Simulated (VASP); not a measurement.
# LiBH4 (I4/mmm) in VASP: further runs

One crystal, LiBH4, is run at these levels: PBE; tasks: single point, relaxation of cell and atoms.

All numbers are computed with VASP 6.6.1; they aren't measurements. Logs are shortened: lines on timing, memory, paths and dates and some standing lists are left out, and cuts for length are marked.

**1. The structure**

The structure is tetragonal, space group I4/mmm (No. 139). Conventional cell: a = 4.560 Å, b = 4.560 Å, c = 4.880 Å, α = 90.00°, β = 90.00°, γ = 90.00°. Around Li (site symmetry 4/mmm) lie 4 H at 1.95 Å. B (site symmetry 4/mmm) is surrounded by 4 H at 1.27 Å. Around H (site symmetry m2m) lie 1 B at 1.27 Å.

The cell was built by a generator and needn't be a form met in nature.

**2. Single point, PBE**

INCAR reads:

```
SYSTEM = LiBH4
PREC     = Accurate       ! precision mode
ENCUT    = 520            ! plane-wave cutoff, eV
EDIFF    = 1E-7           ! SCF threshold, eV
ISMEAR   = 0              ! smearing method
SIGMA    = 0.1            ! smearing width, eV
LREAL    = .FALSE.        ! projectors in reciprocal space
LASPH    = .TRUE.         ! aspherical terms in the spheres
NELM     = 100            ! most SCF steps
ALGO     = Normal         ! electronic algorithm
ISIF     = 2              ! what is computed and relaxed
LWAVE    = .FALSE.        ! write WAVECAR
LCHARG   = .TRUE.         ! write CHGCAR
GGA      = PE             ! functional
LELF     = .TRUE.         ! ELF
LVHAR    = .TRUE.       
NBANDS   = 14             ! bands
```

KPOINTS reads:

```
Automatic mesh
0
G
  12 12 12
  0 0 0
```

POSCAR reads:

```
LiBH4
1.0
   -2.2802343758      2.2802343758      2.4402484798
    2.2802343758     -2.2802343758      2.4402484798
    2.2802343758      2.2802343758     -2.4402484798
Li B H
1 1 4
Direct
    0.5000000000      0.5000000000      0.0000000000
    0.0000000000      0.0000000000      0.0000000000
    0.1969209181      0.1969209181      0.3938418361
    0.8030790819      0.8030790819      0.6061581639
    0.1969209181      0.8030790819      0.0000000000
    0.8030790819      0.1969209181      0.0000000000
```

Potentials or basis: VASP PAW PBE potentials, release 64 (Li_sv, B, H).

Run with:

```bash
cat potpaw_PBE.64/Li_sv/POTCAR potpaw_PBE.64/B/POTCAR potpaw_PBE.64/H/POTCAR > POTCAR
mpirun -np 1 vasp_std > vasp.out
```

OUTCAR:

```text
SYSTEM = LiBH4
   PREC = Accurate
   ENCUT = 520
   EDIFF = 1E-7
   ISMEAR = 0
   LREAL = .FALSE.
   LASPH = .TRUE.
   NELM = 100
   ISIF = 2
   GGA = PE

 ion  position               nearest neighbor table
   1  0.500  0.500  0.000-
   2  0.000  0.000  0.000-   3 1.27   4 1.27   5 1.27   6 1.27
   3  0.197  0.197  0.394-   2 1.27
   4  0.803  0.803  0.606-   2 1.27
   5  0.197  0.803  0.000-   2 1.27
   6  0.803  0.197  0.000-   2 1.27

  LATTYP: Found a body centered tetragonal cell.
 ALAT       =     4.5604687516
 C/A-ratio  =     1.0701744109

  Lattice vectors:

 A1 = (  -2.2802343758,   2.2802343758,   2.4402484798)
 A2 = (   2.2802343758,  -2.2802343758,   2.4402484798)
 A3 = (   2.2802343758,   2.2802343758,  -2.4402484798)

Analysis of symmetry for initial positions (statically):
=====================================================================
 Subroutine PRICEL returns:
 Original cell was already a primitive cell.

 Routine SETGRP: Setting up the symmetry group for a
 body centered tetragonal supercell.

 Subroutine GETGRP returns: Found 16 space group operations
 (whereof 16 operations were pure point group operations)
 out of a pool of 16 trial point group operations.

The static configuration has the point symmetry D_4h.

Analysis of symmetry for dynamics (positions and initial velocities):
=====================================================================
 Subroutine PRICEL returns:
 Original cell was already a primitive cell.

 Routine SETGRP: Setting up the symmetry group for a
 body centered tetragonal supercell.

 Subroutine GETGRP returns: Found 16 space group operations
 (whereof 16 operations were pure point group operations)
 out of a pool of 16 trial point group operations.

The dynamic configuration has the point symmetry D_4h.

 Subroutine INISYM returns: Found 16 space group operations
 (whereof 16 operations are pure point group operations),
 and found     1 'primitive' translations

----------------------------------------------------------------------------------------

                                     Primitive cell

  volume of cell :      50.7520

  direct lattice vectors                    reciprocal lattice vectors
    -2.280234376  2.280234376  2.440248480     0.000000000  0.219275705  0.204897167
     2.280234376 -2.280234376  2.440248480     0.219275705  0.000000000  0.204897167
     2.280234376  2.280234376 -2.440248480     0.219275705  0.219275705  0.000000000

  length of vectors
     4.043977035  4.043977035  4.043977035     0.300107787  0.300107787  0.310102676

  position of ions in fractional coordinates (direct lattice)
     0.500000000  0.500000000  0.000000000
     0.000000000  0.000000000  0.000000000
     0.196920918  0.196920918  0.393841836
     0.803079082  0.803079082  0.606158164
     0.196920918  0.803079082  0.000000000
     0.803079082  0.196920918  0.000000000

  ion indices of the primitive-cell ions
   primitive index   ion index
                 1           1
                 2           2
                 3           3
                 4           4
                 5           5
                 6           6

----------------------------------------------------------------------------------------

 KPOINTS: Automatic mesh

Automatic generation of k-mesh.
 Grid dimensions read from file:
 generate k-points for:   12   12   12

 Generating k-lattice:

  Cartesian coordinates                     Fractional coordinates (reciprocal lattice)
     0.000000000  0.018272975  0.017074764     0.083333333  0.000000000  0.000000000
     0.018272975  0.000000000  0.017074764     0.000000000  0.083333333  0.000000000
     0.018272975  0.018272975  0.000000000     0.000000000  0.000000000  0.083333333

  Length of vectors
     0.025008982  0.025008982  0.025841890

  Shift w.r.t. Gamma in fractional coordinates (k-lattice)
     0.000000000  0.000000000  0.000000000

 Subroutine IBZKPT returns following result:
 ===========================================

 Found    163 irreducible k-points:

 Following reciprocal coordinates:
            Coordinates               Weight
  0.000000  0.000000  0.000000      1.000000
  0.083333 -0.000000  0.000000      8.000000
  0.166667  0.000000  0.000000      8.000000
  0.250000 -0.000000  0.000000      8.000000
  0.333333  0.000000  0.000000      8.000000
  0.416667 -0.000000  0.000000      8.000000
[... 16 lines left out ...]
  0.500000  0.166667  0.000000     16.000000
 -0.416667  0.166667 -0.000000     16.000000
 [... further k-points ...]
   k-points           NKPTS =    163   k-points in BZ     NKDIM =    163   number of bands    NBANDS=     14
   number of dos      NEDOS =    301   number of ions     NIONS =      6
   total plane-waves  NPLWV =  27000
   dimension x,y,z NGX =    30 NGY =   30 NGZ =   30
   dimension x,y,z NGXF=    60 NGYF=   60 NGZF=   60
   ions per type =               1   1   4
   NGX,Y,Z   is equivalent  to a cutoff of  12.33, 12.33, 12.33 a.u.
   NGXF,Y,Z  is equivalent  to a cutoff of  24.67, 24.67, 24.67 a.u.
 SYSTEM =  LiBH4
   PREC   = accura    normal or accurate (medium, high low for compatibility)
   ISTART =      0    job   : 0-new  1-cont  2-samecut
   ICHARG =      2    charge: 1-file 2-atom 10-const
   ISPIN  =      1    spin polarized calculation?
   LNONCOLLINEAR =      F non collinear calculations
   LSORBIT =      F    spin-orbit coupling
   LASPH  =      T    aspherical Exc in radial PAW
   ENCUT  =  520.0 eV  38.22 Ry    6.18 a.u.   7.52  7.52  7.52*2*pi/ulx,y,z
   NELM   =    100;   NELMIN=  2; NELMDL= -5     # of ELM steps
   EDIFF  = 0.1E-06   stopping-criterion for ELM
   LREAL  =      F    real-space projection
   EDIFFG = 0.1E-05   stopping-criterion for IOM
   NSW    =      0    number of steps for IOM
   IBRION =     -1    ionic relax: 0-MD 1-quasi-New 2-CG
   NFREE  =      0    steps in history (QN), initial steepest desc. (CG)
   ISIF   =      2    stress and relaxation
   ISYM   =      2    0-nonsym 1-usesym 2-fastsym
   POTIM  = 0.5000    time-step for ionic-motion
   TEBEG  =    0.0;   TEEND  =   0.0 temperature during run
   PSTRESS=    0.0 pullay stress
   NELECT =      10.0000    total number of electrons
   NUPDOWN=      -1.0000    fix difference up-down
   EMIN   =  10.00;   EMAX   =-10.00  energy-range for DOS
   EFERMI =   0.00;   METHOD = LEGACY
   ISMEAR =     0;   SIGMA  =   0.10  broadening in eV -4-tet -1-fermi 0-gaus
   EFERMI_NEDOS =   21; number of points for ismear=-14 and -15
   IALGO  =     38    algorithm
   IMIX   =      4    mixing-type and parameters
     AMIX     =   0.40;   BMIX     =  1.00
     AMIX_MAG =   1.60;   BMIX_MAG =  1.00
  volume/ion in A,a.u.               =       8.46        57.08
  Fermi-wavevector in a.u.,A,eV,Ry     =   0.952629  1.800208 12.347316  0.907502
  Thomas-Fermi vector in A             =   2.081210
   LORBIT       =      0    0 simple, 1 ext, 2 COOP (PROOUT), +10 PAW based schemes
   GGA     = PE    functional components
   LHFCALC =     F    Hartree Fock is set to
   AEXX    =    0.0000 exact exchange contribution
   IVDW    =     0    specifies the selected vdW correction
   LEPSILON=     F    determine dielectric tensor
   LRPA    =     F    only Hartree local field effects (RPA)
 non-spin polarized calculation
 Gauss-broadening in eV      SIGMA  =   0.10
  energy-cutoff  :      520.00
  volume of cell :       50.75
 maximum number of plane-waves:      1386
   NGX = 15   NGY = 15   NGZ = 15

 number of electron      10.0000000 magnetization

 number of electron       9.9999995 magnetization

 Free energy of the ion-electron system (eV)
  ---------------------------------------------------
  ext. energy  EPLUGINS =         0.00000000
  ---------------------------------------------------
  free energy    TOTEN  =       -19.67546482 eV

  energy without entropy =      -19.66925081  energy(sigma->0) =      -19.67235781

 E-fermi :   0.3953     XC(G=0):  -7.9138

 val. band max:        0.3855486806   @ k =  -0.0833  -0.4167   0.0833
 cond. band min:       0.4037467930   @ k =  -0.3333   0.4167   0.0833
 fundamental gap:      0.0181981124
 Fermi energy:         0.3953048879

 k-point     1 :       0.0000    0.0000    0.0000
  band No.  band energies     occupation
      1     -45.9129      2.00000
      2     -10.3456      2.00000
      3      -4.3116      2.00000
      4      -4.3116      2.00000
      5       0.8018      0.00000
      6       1.2865      0.00000
      7       4.0209      0.00000
      8       6.5217      0.00000
      9       6.5217      0.00000
     10       8.4960      0.00000
     11       8.4960      0.00000
     12       9.4425      0.00000
     13      11.1690      0.00000
     14      12.0564      0.00000

 k-point     2 :       0.0833   -0.0000    0.0000
  band No.  band energies     occupation
      1     -45.9128      2.00000
      2     -10.2978      2.00000
      3      -4.3967      2.00000
      4      -4.3501      2.00000
      5       0.7468      0.00000
      6       1.1655      0.00000
      7       4.1759      0.00000
      8       6.3536      0.00000
      9       6.6483      0.00000
     10       8.6116      0.00000
     11       8.7785      0.00000
     12       9.3000      0.00000
     13      10.8903      0.00000
     14      12.6973      0.00000
[... 343 lines left out ...]
      1     -45.9124      2.00000
      2      -9.3731      2.00000
      3      -5.8058      2.00000
      4      -4.9946      2.00000
      5      -0.5768      2.00000
      6       1.1453      0.00000
      7       4.1805      0.00000
      8       6.4443      0.00000
      9       7.9834      0.00000
     10       9.9391      0.00000
     11      11.1006      0.00000
     12      11.8187      0.00000
     13      12.1452      0.00000
     14      12.3866      0.00000

 k-point    24 :      -0.4167    0.1667   -0.0000
  band No.  band energies     occupation
      1     -45.9125      2.00000
      2      -9.5551      2.00000
      3      -5.6011      2.00000
      4      -4.8223      2.00000
      5      -0.4541      2.00000
      6       1.0229      0.00000
      7       4.3548      0.00000
      8       6.3404      0.00000
      9       7.8159      0.00000
     10      10.1603      0.00000
     11      10.6291      0.00000
     12      11.2861      0.00000
     13      11.6385      0.00000
     14      13.4041      0.00000

 [... further k-points ...]
[... 5 lines left out ...]
  --------------------------------------------------------------------------------------
  -------------------------------------------------------------------------------------
  Total       -0.0494336     -0.0494336     -0.0531378      0.0000000      0.0000000      0.0000000
  in kB       -1.5605574     -1.5605574     -1.6774947      0.0000000      0.0000000      0.0000000
  external PRESSURE =      -1.5995365 kB  Pullay stress =       0.0000000 kB

 VOLUME and BASIS-vectors are now :
 -----------------------------------------------------------------------------
  energy-cutoff  :      520.00
  volume of cell :       50.75
      direct lattice vectors                 reciprocal lattice vectors
    -2.280234376  2.280234376  2.440248480     0.000000000  0.219275705  0.204897167
     2.280234376 -2.280234376  2.440248480     0.219275705  0.000000000  0.204897167
     2.280234376  2.280234376 -2.440248480     0.219275705  0.219275705  0.000000000

 POSITION                                       TOTAL-FORCE (eV/Angst)
 -----------------------------------------------------------------------------------
      0.00000      0.00000      2.44025        -0.000000      0.000000      0.000000
      0.00000      0.00000      0.00000        -0.000000      0.000000      0.000000
      0.89805      0.89805      0.00000         0.004924      0.004924     -0.000000
      1.38218      1.38218      2.44025        -0.004924     -0.004924      0.000000
      1.38218     -1.38218      2.44025        -0.004924      0.004924      0.000000
     -1.38218      1.38218      2.44025         0.004924     -0.004924     -0.000000
 -----------------------------------------------------------------------------------
    total drift:                               -0.000000     -0.000000      0.000000

  FREE ENERGIE OF THE ION-ELECTRON SYSTEM (eV)
  ---------------------------------------------------
  free  energy   TOTEN  =       -19.6754648230 eV

  energy  without entropy=      -19.6692508057  energy(sigma->0) =      -19.67235781
```

Run time: 2.1 min. Hardware: 1 thread of Intel Xeon Platinum 8375C at 2.90GHz (Ice Lake), shared host; peak memory 0.24 GiB.

What came out:

| Item | Value |
| --- | --- |
| Free energy | -19.6755 eV |
| Largest force | 0.007 eV/Å |
| Band gap on the k mesh | none (metal or under the smearing width) |

Forces in eV/Å, atoms in the order of the input:
```
Li   0.000  0.000  0.000
B    0.000  0.000  0.000
H    0.005  0.005  0.000
H   -0.005 -0.005  0.000
H   -0.005  0.005  0.000
H    0.005 -0.005  0.000
```

Caveat: the cutoff is under 1.25 times the usual one of these potentials, so pressure, stress and relaxed cells hold a basis-set (Pulay) error.

**3. Single point, PBE (random cell by space group and Wyckoff sites (I4/mmm, No. 139))**

INCAR reads:

```
SYSTEM = LiBH4
ALGO     = Normal         ! electronic algorithm
EDIFF    = 1E-6           ! SCF threshold, eV
ENCUT    = 520            ! plane-wave cutoff, eV
GGA      = PE             ! functional
ISIF     = 2              ! what is computed and relaxed
ISMEAR   = 0              ! smearing method
LASPH    = .True.         ! aspherical terms in the spheres
LCHARG   = .False.        ! write CHGCAR
LREAL    = .False.        ! projectors in reciprocal space
LWAVE    = .False.        ! write WAVECAR
NBANDS   = 14             ! bands
NELM     = 100            ! most SCF steps
PREC     = Accurate       ! precision mode
SIGMA    = 0.1            ! smearing width, eV
```

KPOINTS reads:

```
k-points
0
Gamma
  12 12 12
  0 0 0
```

POSCAR is that of step 2.

Potentials or basis: VASP PAW PBE potentials, release 64 (Li_sv, B, H).

Run with:

```bash
cat potpaw_PBE.64/Li_sv/POTCAR potpaw_PBE.64/B/POTCAR potpaw_PBE.64/H/POTCAR > POTCAR
mpirun -np 1 vasp_std > vasp.out
```

Wall time 2 min (1 thread of Intel Xeon Platinum 8375C at 2.90GHz (Ice Lake), shared host); peak memory 0.24 GiB.

Results (log left out):

| Property | Result |
| --- | --- |
| Free energy | -19.6755 eV |
| Largest force | 0.007 eV/Å |
| Band gap on the k mesh | none (metal or under the smearing width) |

Forces on the atoms (eV/Å):
```
Li   0.000  0.000  0.000
B    0.000  0.000  0.000
H    0.005  0.005  0.000
H   -0.005 -0.005  0.000
H   -0.005  0.005  0.000
H    0.005 -0.005  0.000
```

Levels at points of the mesh, in eV from the Fermi level:
```
           k point  band 1  band 2  band 3  band 4  band 5  band 6  band 7  band 8  band 9  band 10
(0.00, 0.00, 0.00)  -46.31  -10.74   -4.71   -4.71    0.41    0.89    3.63    6.13    6.13     8.10
(0.50, 0.00, 0.00)  -46.31   -9.81   -6.28   -5.22   -0.34    0.21    3.21    6.68    7.49     9.24
(0.50, 0.50, 0.00)  -46.31   -9.56   -6.85   -4.99   -0.74   -0.22    5.95    6.19    6.55     7.84
(0.50, 0.50, 0.50)  -46.31   -9.13   -6.20   -6.20   -1.56    2.30    2.39    3.98    7.21     7.21
```

Caveat: the cutoff is under 1.25 times the usual one of these potentials, so pressure, stress and relaxed cells hold a basis-set (Pulay) error.

(Part 1 of 2 ends here.)
